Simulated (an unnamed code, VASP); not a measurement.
HfGe: VASP beside the unnamed code

File INCAR:

```
PREC     = Accurate       # precision mode
ENCUT    = 520            # plane-wave cutoff, eV
EDIFF    = 1E-7           # SCF threshold, eV
ISMEAR   = -1             # smearing method
SIGMA    = 0.05           # smearing width, eV
LREAL    = F              # projectors in reciprocal space
LASPH    = T              # aspherical terms in the spheres
NELM     = 60             # most SCF steps
ALGO     = Normal         # electronic algorithm
ISIF     = 2              # what is computed and relaxed
LWAVE    = F              # write WAVECAR
LCHARG   = F              # write CHGCAR
GGA      = PE             # functional
NBANDS   = 19             # bands
```

The input KPOINTS:

```
Automatic mesh
0
Gamma
  8 8 7
```

Contents of POSCAR:

```
HfGe
1.0
    3.2196660000      0.0000000000      0.0000000000
    0.0000000000      3.2196660000      0.0000000000
    0.0000000000      0.0000000000      4.1084277000
Hf Ge
1 1
Direct
    0.5023330000      0.5062830000      0.0155640000
    0.0113240000      0.0115750000      0.0062720000
```

The input input.yaml:

```yaml
crystal:
  lattice:
    - [3.219666, 0.0, 0.0]
    - [0.0, 3.219666, 0.0]
    - [0.0, 0.0, 4.1084277]
  atoms:
    - { symbol: Hf, position: [0.502333, 0.506283, 0.015564] }
    - { symbol: Ge, position: [0.011324, 0.011575, 0.006272] }
kpoints:
  mp_grid: { grid: [8, 8, 7] }
scf:
  occupations: { method: fermi_dirac, width: 0.05 }
hamiltonian:
  xc: pbe
  pseudopotentials: { kind: all_electron, lapw: { basis_error: 0.001 } }
output:
  forces: true
  stress: true
  eigenvalues: true
  populations: true
```

Change from the starting cell: atoms moved at random, drawn with an rms of 0.05 Å.

Alike in both runs: task single point; functional PBE; k mesh 8 × 8 × 7; occupations fermi-dirac, width 0.05 eV; no spin polarisation.

|  | VASP | unnamed code |
| --- | --- | --- |
| version | VASP 6.6.1 | unnamed code |
| potentials or method | VASP PAW PBE potentials, release 64 (Hf_pv, Ge_d) | all-electron LAPW, scalar-relativistic |
| plane-wave cutoff (eV) | 520 | see its input |

The unnamed code gave:

| Property | Result |
| --- | --- |
| gap on the k mesh at the Fermi level (eV) | none |
| rms of the force components (eV/Å) | 0.826 |

Estimate VASP's values.

gap on the k mesh at the Fermi level (eV): none; rms of the force components (eV/Å): 0.824.

Atom by atom the forces differ by 0.006 eV/Å (rms over components). A gap of «none» marks a metal or a gap that the smearing closes. The unnamed code ran all-electron here, so the differences hold the error of VASP's frozen core and of both bases.

Caveats: forces of over 1 eV/Å show positions far from the minimum, so gaps and moduli don't describe the material at rest (VASP); the cell as given lies far from equilibrium (unnamed code). Spin-orbit coupling is left out, which matters for the levels of Hf.

Cost of the runs:

|  | VASP | unnamed code |
| --- | --- | --- |
| wall time | not given | 9.7 min |
| run on | 1 core | 1 thread |
| processor | Intel Xeon 6975P-C (Granite Rapids) | Intel Xeon at 2.5 GHz (Skylake/Cascade Lake) |
| launch command | `mpirun -np 1 vasp_std > vasp.out` | `dft run input.yaml --threads 1 --pin off --max-ram 3072MiB --backend cpu --events-out ev --progress --plain --runs-dir out` |

Each run was timed once on a shared host, so it is rough. A run may also have computed things that aren't shown. The unnamed code was a development build.
